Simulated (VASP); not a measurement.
A 71-atom supercell of GaN (wurtzite) holds N vacancy in charge state -1. It is relaxed twice in the same fixed cell: without spin polarisation (0 μB, all electrons paired), and spin-polarised with the total moment held at 2 μB. An open-shell state of zero total moment was not tried. These are PBE GGA, VASP's PBE PAW potentials (set 64) (plane waves; VASP 6.6.1) values and carry that method's errors. Numerical set-up: PREC = Normal, LREAL = Auto, ISYM = 0, NELECT = 284.0, EDIFF = 1E-5, 400 eV cut-off, 1×1×1 Γ-centred mesh, Gaussian smearing of 0.050 eV, potentials Ga N.

The cell is charged, with a uniform compensating background. The supercell is sampled at Γ alone, which is coarse: total energies, pressure and levels can be off, energies of defects by several tenths of an eV.

**Question.** Which spin state lies lower, and by how much?

**Answer.** The state with 0 μB lies lower, by 0.55 eV.

The cell is a supercell with a defect, built from GaN (wurtzite).
